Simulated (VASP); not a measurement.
Here is the system:

```yaml
crystal:
  lattice:
    - [0.00000, 3.00233, 3.00233]
    - [3.00233, 0.00000, 3.00233]
    - [3.00233, 3.00233, 0.00000]
  atoms:
    - { symbol: Al, position: [0.25114, 0.24748, 0.25592] }
    - { symbol: Al, position: [0.76732, 0.77071, 0.72446] }
    - { symbol: Au, position: [0.98154, 0.98180, 0.01962] }
```

Level of theory: PBE GGA, VASP's PBE PAW potentials (set 64) (plane waves; VASP). Settings: 300 eV cut-off, 7×7×7 Γ-centred mesh, first-order Methfessel-Paxton smearing of 0.20 eV, potentials Al Au.

At this cut-off the stress carries a Pulay error, which pulls relaxed volumes low.

Give the force on each atom (eV/Å).

```
atom      Fx      Fy      Fz
----  ------  ------  ------
Al1   -0.043  -0.148  -0.245
Al2    0.233   0.281  -1.163
Au3   -0.190  -0.133   1.407
```

Give the stress tensor in GPa (positive for a compressed cell).

```
 4.40   2.50  -1.13
 2.50   4.44  -0.72
-1.13  -0.72   3.58
```
The pressure is its mean diagonal, 4.14 GPa.

The structure comes from a computed database's Al2Au entry; how it stands against other phases isn't given here. The cell was not relaxed at this level, atoms are displaced from their ideal sites. The electron count is odd and the run is not spin-polarised, which forces a metal.
